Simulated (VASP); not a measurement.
VASP runs on BaTe (space group Fm-3m) share one base input (PBE GGA, plane waves, VASP's PBE PAW potentials (set 64)) and change the settings named in each case.

**KPOINTS**
```
Automatic mesh
0
Gamma
6 6 6
0 0 0
```

### INCAR
```
# general
SYSTEM =BaTe
PREC   =Accurate
ENCUT  =300   # plane-wave cut-off (eV)
LREAL  =.FALSE.   # projection in real space or not
LASPH  =.TRUE.

# electronic loop
EDIFF  =1E-6
NELM   =100   # most electronic steps
ALGO   =Normal   # blocked Davidson
LMAXMIX=4   # l cut-off of mixed one-centre charges

# smearing
ISMEAR =-1
SIGMA  =0.05   # width (eV)

# functional
GGA    =PE

# ions
ISIF   =2

# output
LWAVE  =.FALSE.
LCHARG =.FALSE.
```

### POSCAR
```
BaTe
1
    0.0000000000     3.4665770000     3.4665770000
    3.4665770000     0.0000000000     3.4665770000
    3.4665770000     3.4665770000     0.0000000000
Ba Te
1 1
Direct
  0.0000000000   0.0000000000   0.0000000000
  0.5000000000   0.5000000000   0.5000000000
```

POTCAR, in this order: Ba_sv Te (PBE.64 set). Program: vasp_std.

```json
[
 {"change": "base run", "E(σ→0) (eV/atom)": "-4.2958", "pressure (GPa)": "2.19"},
 {"change": "GGA removed, POTCAR Ba_sv Te (LDA.64 set)", "E(σ→0) (eV/atom)": "(withheld)", "pressure (GPa)": "(withheld)"},
 {"change": "GGA_COMPAT = .FALSE., LNONCOLLINEAR = .TRUE., LSORBIT = .TRUE., MAGMOM = 0.0 0.0 0.0 0.0 0.0 0.0, program vasp_ncl", "E(σ→0) (eV/atom)": "-4.4409", "pressure (GPa)": "2.19"},
 {"change": "KPOINTS 5×5×5 Γ-centred mesh", "E(σ→0) (eV/atom)": "(withheld)", "pressure (GPa)": "(withheld)"}
]
```

What belongs in the gaps?

- KPOINTS 5×5×5 Γ-centred mesh, E(σ→0) (eV/atom): -4.2949
- KPOINTS 5×5×5 Γ-centred mesh, pressure (GPa): 2.21
- GGA removed, POTCAR Ba_sv Te (LDA.64 set), E(σ→0) (eV/atom): -4.8046
- GGA removed, POTCAR Ba_sv Te (LDA.64 set), pressure (GPa): -0.55

Energies of different potentials or functionals have different zeros.  Unless said otherwise, spin-orbit coupling is left out, though it shifts the bands of the heavy elements here.

The structure comes from a computed database's BaTe entry; how it stands against other phases isn't given here. The cell was not relaxed at this level, its lattice was scaled by up to 2.5 %.
